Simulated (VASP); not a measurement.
Consider the following.

```
CELL_PARAMETERS angstrom
      6.27045     0.00000     0.00000
      0.00000     4.43388     0.00000
      0.00000     0.00000    28.77148
ATOMIC_POSITIONS crystal
  Hg 0.00000 0.00000 0.69263
  Hg 0.50000 0.50000 0.61558
  Hg 0.00000 0.00000 0.53853
  Hg 0.50000 0.50000 0.46147
  Hg 0.00000 0.00000 0.38442
  Hg 0.50000 0.50000 0.30737
  Se 0.25000 0.00000 0.61558
  Se 0.75000 0.50000 0.69263
  Se 0.25000 0.00000 0.46147
  Se 0.75000 0.50000 0.53853
  Se 0.25000 0.00000 0.30737
  Se 0.75000 0.50000 0.38442
```

All values below come from PBE GGA, VASP's PBE PAW potentials (set 64) (plane waves; VASP 6.6.1). Run with PREC = Normal, EDIFF = 1E-5, 400 eV cut-off, 3×5×1 Γ-centred mesh, Gaussian smearing of 0.050 eV, potentials Hg Se.

### Question
The ions are relaxed. What does this cell relax into?

### Answer

```
CELL_PARAMETERS angstrom
      6.27045     0.00000     0.00000
      0.00000     4.43388     0.00000
      0.00000     0.00000    28.77148
ATOMIC_POSITIONS crystal
  Hg 0.95355 0.00000 0.67116
  Hg 0.50374 0.50000 0.62656
  Hg 0.00101 0.00000 0.52937
  Hg 0.50101 0.50000 0.47063
  Hg 0.00374 0.00000 0.37344
  Hg 0.45355 0.50000 0.32884
  Se 0.26748 0.00000 0.61009
  Se 0.76177 0.50000 0.69960
  Se 0.26246 0.00000 0.45670
  Se 0.76246 0.50000 0.54330
  Se 0.26177 0.00000 0.30040
  Se 0.76748 0.50000 0.38991
```

### Question
How much energy does the relaxation gain?

### Answer
The energy (σ→0) changes by -75.9 meV/atom, in 29 ionic steps.

```tsv
step	E(σ→0) (eV)	max force (eV/Å)	pressure (GPa)	volume (Å³)
1	-23.1521	1.128	-0.33	799.92
2	-23.3277	0.979	-0.30	799.92
3	-23.6512	0.549	-0.14	799.92
4	-23.4701	0.932	0.19	799.92
5	-23.6962	0.565	0.00	799.92
6	-23.8295	0.426	-0.12	799.92
7	-23.9388	0.376	-0.33	799.92
8	-24.0075	0.126	-0.31	799.92
9	-24.0081	0.133	-0.30	799.92
10	-24.0165	0.102	-0.29	799.92
11	-24.0188	0.104	-0.27	799.92
12	-24.0256	0.076	-0.25	799.92
13	-24.0296	0.149	-0.22	799.92
14	-24.0350	0.119	-0.20	799.92
15	-24.0450	0.085	-0.16	799.92
16	-24.0392	0.190	-0.08	799.92
17	-24.0468	0.091	-0.13	799.92
18	-24.0506	0.056	-0.11	799.92
19	-24.0526	0.073	-0.08	799.92
20	-24.0553	0.039	-0.09	799.92
21	-24.0565	0.067	-0.11	799.92
22	-24.0581	0.045	-0.12	799.92
23	-24.0586	0.046	-0.13	799.92
24	-24.0587	0.043	-0.13	799.92
25	-24.0597	0.037	-0.13	799.92
```

The cell is a thin slab with vacuum, built from HgSe (zinc blende): (110) face.
